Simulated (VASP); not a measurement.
A VASP 6.6.1 single-point calculation on GeSe

INCAR

```
ISIF = 2
SIGMA = 0.2
LREAL = .FALSE.
EDIFF = 1E-7
LWAVE = .FALSE.
LCHARG = .FALSE.
NSW = 0
PREC = Accurate
ISMEAR = 0
ENCUT = 520
IBRION = -1
NBANDS = 17
NELM = 120
GGA = PE
LASPH = .TRUE.
```

KPOINTS

```
KPOINTS created by Atomic Simulation Environment
0
Gamma
8 8 8
0 0 0
```

POSCAR

```
Ge Se
 1.0000000000000000
     0.0688827582000000    2.8235555123000000    2.8235555123000000
     2.8235555123000000    0.0688827582000000    2.8235555123000000
     2.8235555123000000    2.8235555123000000    0.0688827582000000
 Ge  Se
   1   1
Cartesian
  0.0000000000000000  0.0000000000000000  0.0000000000000000
  2.8579968914000013  2.8579968914000013  2.8579968914000013
```

The recommended PBE PAW datasets give the neutral cell 20 valence electrons.

Command

```
mpirun -np 1 vasp_std
```

OSZICAR

```
N       E                     dE             d eps       ncg     rms          rms(c)
DAV:   1     0.117265950410E+03    0.11727E+03   -0.10145E+04  2438   0.248E+03
DAV:   2     0.541311376047E+01   -0.11185E+03   -0.10785E+03  2443   0.450E+02
DAV:   3    -0.816409354592E+01   -0.13577E+02   -0.13462E+02  2519   0.995E+01
DAV:   4    -0.850020586647E+01   -0.33611E+00   -0.33587E+00  2825   0.157E+01
DAV:   5    -0.850445058690E+01   -0.42447E-02   -0.42445E-02  2595   0.209E+00    0.324E+00
DAV:   6    -0.841986763786E+01    0.84583E-01   -0.21571E-01  3339   0.302E+00    0.197E+00
DAV:   7    -0.842111924392E+01   -0.12516E-02   -0.41650E-02  2509   0.101E+00    0.888E-01
DAV:   8    -0.842288077594E+01   -0.17615E-02   -0.51972E-03  2942   0.832E-01    0.953E-02
DAV:   9    -0.842281942753E+01    0.61348E-04   -0.68089E-04  3135   0.347E-01    0.345E-02
DAV:  10    -0.842284799674E+01   -0.28569E-04   -0.85359E-05  2672   0.608E-02    0.106E-02
DAV:  11    -0.842284954300E+01   -0.15463E-05   -0.20073E-05  3155   0.624E-02    0.255E-03
DAV:  12    -0.842284950711E+01    0.35883E-07   -0.11873E-06  2875   0.985E-03    0.181E-03
DAV:  13    -0.842284928014E+01    0.22697E-06   -0.12275E-07  2184   0.487E-03    0.526E-04
DAV:  14    -0.842284923006E+01    0.50077E-07   -0.28506E-08  1327   0.947E-04
   1 F= -.84228492E+01 E0= -.84222097E+01  d E =-.127905E-02
```

Standard output (part)

```
POSCAR found type information on POSCAR GeSe
 POSCAR found :  2 types and       2 ions
 LDA part: xc-table for (Slater+PW92), standard interpolation
 POSCAR, INCAR and KPOINTS ok, starting setup
 WAVECAR not read
 entering main loop
```

From OUTCAR

```
k-points           NKPTS =     65   k-points in BZ     NKDIM =     65   number of bands    NBANDS=     17

   NELECT =      20.0000    total number of electrons

   dimension x,y,z NGX =    30 NGY =   30 NGZ =   30
   dimension x,y,z NGXF=    60 NGYF=   60 NGZF=   60

  energy-cutoff  :      520.00
  volume of cell :       43.37
      direct lattice vectors                 reciprocal lattice vectors
     0.068882758  2.823555512  2.823555512    -0.183697116  0.179322411  0.179322411
     2.823555512  0.068882758  2.823555512     0.179322411 -0.183697116  0.179322411
     2.823555512  2.823555512  0.068882758     0.179322411  0.179322411 -0.183697116

 k-points in reciprocal lattice and weights: KPOINTS created by Atomic Simulation Env
   0.00000000  0.00000000  0.00000000       0.002
   0.12500000  0.00000000 -0.00000000       0.012
   0.25000000  0.00000000 -0.00000000       0.012
   0.37500000  0.00000000 -0.00000000       0.012
   0.50000000  0.00000000 -0.00000000       0.006
   0.12500000  0.12500000  0.00000000       0.012
   0.25000000  0.12500000  0.00000000       0.023
   0.37500000  0.12500000  0.00000000       0.023
   ...

 E-fermi :   5.5951

 k-point     1 :       0.0000    0.0000    0.0000
  band No.  band energies     occupation
      1     -19.6700      2.00000
      2     -19.6700      2.00000
      3     -19.6672      2.00000
      4     -19.6663      2.00000
      5     -19.6663      2.00000
      6      -9.6045      2.00000
      7       0.0795      2.00000
      8       2.8348      2.00000
      9       3.2454      2.00000
     10       3.2454      2.00000
     11       9.5959      0.00000
     12       9.5959      0.00000
     13       9.7377      0.00000
     14      11.0906      0.00000
     15      11.6271      0.00000
     16      11.6271      0.00000
     17      13.8787      0.00000

 k-point     2 :       0.1250    0.0000   -0.0000
  band No.  band energies     occupation
      1     -19.6705      2.00000
      2     -19.6702      2.00000
      3     -19.6666      2.00000
      4     -19.6661      2.00000
      5     -19.6657      2.00000
      6      -9.4426      2.00000
      7      -0.6911      2.00000
      8       2.8942      2.00000
      9       3.2395      2.00000
     10       3.6836      2.00000
     11       8.7444      0.00000
     12       8.7752      0.00000
     13       8.9055      0.00000
     14      11.5034      0.00000
     15      11.5978      0.00000
     16      12.0740      0.00000
     17      15.0905      0.00000

 k-point     3 :       0.2500    0.0000   -0.0000
  band No.  band energies     occupation
      1     -19.6718      2.00000
      2     -19.6710      2.00000
      3     -19.6659      2.00000
      4     -19.6646      2.00000
      5     -19.6637      2.00000
      6      -8.9877      2.00000
      7      -2.1531      2.00000
      8       2.9780      2.00000
      9       3.2556      2.00000
     10       4.3722      2.00000
     11       7.3439      0.00000
     12       7.4751      0.00000
     13       7.5920      0.00000
     14      12.0070      0.00000
     15      12.7829      0.00000
     16      13.3037      0.00000
     17      17.6241      0.00000

 ...

  Total        0.8002691      0.8002691      0.8002691     -0.1900796     -0.1900796     -0.1900796
  in kB       29.5607099     29.5607099     29.5607099     -7.0212470     -7.0212470     -7.0212470
  external PRESSURE =      29.5607099 kB  Pullay stress =       0.0000000 kB

 POSITION                                       TOTAL-FORCE (eV/Angst)
 -----------------------------------------------------------------------------------
      0.00000      0.00000      0.00000        -0.000000      0.000000     -0.000000
      2.85800      2.85800      2.85800         0.000000     -0.000000      0.000000
 -----------------------------------------------------------------------------------
    total drift:                               -0.000000      0.000000      0.000000

  FREE ENERGIE OF THE ION-ELECTRON SYSTEM (eV)
  ---------------------------------------------------
  free  energy   TOTEN  =        -8.4228492301 eV

  energy  without entropy=       -8.4215701798  energy(sigma->0) =       -8.42220970
```

It converged. Results: gap between bands v and c on the k mesh -0.10 eV (bands overlap: a metal); least direct gap on the k mesh 0.22 eV; pressure 3.0 GPa. Band v is the last that the valence electrons fill when counted band by band, and c is the next.

On sound settings PBE gives a gap of -0.10 eV on its mesh and a pressure of 3.0 GPa for the intended cell.

The run took about 48 s on one core of a shared host (Intel Xeon Platinum 8488C) and held 0.2 GiB at most.
